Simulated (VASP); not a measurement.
VASP ran on this input.

**POSCAR**
```
AlB2
1
    1.5351000000    -2.6588710000     0.0000000000
    1.5351000000     2.6588710000     0.0000000000
    0.0000000000     0.0000000000     3.3252000000
Al B
1 2
Direct
  0.0296829146   0.0484878886   0.0000000000
  0.3333330000   0.6666670000   0.5000000000
  0.6666670000   0.3333330000   0.5000000000
```

KPOINTS:
```
Automatic mesh
0
Gamma
9 9 7
0 0 0
```

**INCAR**
```
SYSTEM = AlB2
PREC = Accurate
ENCUT = 520
EDIFF = 1E-6
NELM = 100
ALGO = Normal
LREAL = .FALSE.
LASPH = .TRUE.
ISMEAR = 1
SIGMA = 0.1
GGA = PE
LWAVE = .FALSE.
LCHARG = .FALSE.
ISIF = 2
IBRION = 2
NSW = 0
EDIFFG = -0.01
```

POTCAR, in this order: Al B (PBE.64 set). Program: vasp_std.

### Question
What happens when VASP runs on this input?

### Answer
There is a fault: NSW = 0, so the ions never move. The run ends without an error. Against the sound run, the energy per atom (σ→0) rises by 0.008 eV/atom; the pressure goes up by 0.82 GPa; the largest force increases by 0.350 eV/Å.

### standard output
```
 POSCAR found type information on POSCAR AlB
 POSCAR found :  2 types and       3 ions
 Reading from existing POTCAR
 Reading from existing POTCAR
 LDA part: xc-table for (Slater+PW92), standard interpolation
 POSCAR, INCAR and KPOINTS ok, starting setup
 WAVECAR not read
 entering main loop
       N       E                     dE             d eps       ncg     rms          rms(c)
DAV:   1     0.706713399539E+01    0.70671E+01   -0.37945E+03  2712   0.862E+02
DAV:   2    -0.182896523739E+02   -0.25357E+02   -0.24535E+02  3712   0.121E+02
DAV:   3    -0.186331624525E+02   -0.34351E+00   -0.34043E+00  3512   0.173E+01
DAV:   4    -0.186341722091E+02   -0.10098E-02   -0.10098E-02  4128   0.803E-01
DAV:   5    -0.186341733663E+02   -0.11572E-05   -0.11575E-05  3632   0.167E-02    0.521E+00
DAV:   6    -0.173666560161E+02    0.12675E+01   -0.28323E+00  3000   0.966E+00    0.243E+00
DAV:   7    -0.172018565168E+02    0.16480E+00   -0.94776E-01  3664   0.558E+00    0.857E-01
DAV:   8    -0.172005938126E+02    0.12627E-02   -0.52675E-02  2960   0.180E+00    0.309E-01
DAV:   9    -0.171982236568E+02    0.23702E-02   -0.13743E-02  3168   0.683E-01    0.586E-02
DAV:  10    -0.171982244631E+02   -0.80625E-06   -0.21315E-04  3768   0.144E-01    0.421E-02
DAV:  11    -0.171982257976E+02   -0.13345E-05   -0.16358E-05  3744   0.304E-02    0.470E-03
DAV:  12    -0.171982253497E+02    0.44794E-06   -0.12481E-06  2728   0.788E-03
   1 F= -.17198225E+02 E0= -.17198154E+02  d E =-.215164E-03
```

### OUTCAR
```
------------------------ aborting loop because EDIFF is reached ----------------------------------------
  FORCE on cell =-STRESS in cart. coord.  units (eV):
  Direction    XX          YY          ZZ          XY          YZ          ZX
  --------------------------------------------------------------------------------------
  Total       -1.7643479     -1.8637939     -0.7576710      0.0512401      0.0000000      0.0000000
  in kB     -104.1389255   -110.0086339    -44.7207985      3.0243970      0.0000000      0.0000000
  external PRESSURE =     -86.2894527 kB  Pullay stress =       0.0000000 kB
  volume of cell :       27.14
      direct lattice vectors                 reciprocal lattice vectors
     1.535100000 -2.658871000  0.000000000     0.325711680 -0.188049740  0.000000000
     1.535100000  2.658871000  0.000000000     0.325711680  0.188049740  0.000000000
     0.000000000  0.000000000  3.325200000     0.000000000  0.000000000  0.300733790
 POSITION                                       TOTAL-FORCE (eV/Angst)
 -----------------------------------------------------------------------------------
      0.12000      0.05000      0.00000        -0.325076     -0.135460      0.000000
      1.53510      0.88629      1.66260         0.184571      0.089506      0.000000
      1.53510     -0.88629      1.66260         0.140505      0.045954      0.000000
 -----------------------------------------------------------------------------------
    total drift:                               -0.000163     -0.000068     -0.000000
  FREE ENERGIE OF THE ION-ELECTRON SYSTEM (eV)
  ---------------------------------------------------
  free  energy   TOTEN  =       -17.1982253497 eV

  energy  without entropy=      -17.1980101861  energy(sigma->0) =      -17.19815363
```
(Selected blocks of OUTCAR.)

To mend it, set NSW = 40.

The mended run (PBE GGA, plane waves, VASP's PBE PAW potentials (set 64)) converges, and its OSZICAR ends with
```
   6 F= -.17220884E+02 E0= -.17220798E+02  d E =-.154875E-02
```

The compound is AlB2 in the AlB2 type structure. The cell was not relaxed at this level, atoms are displaced from their ideal sites. The electron count is odd and the run is not spin-polarised, which forces a metal.
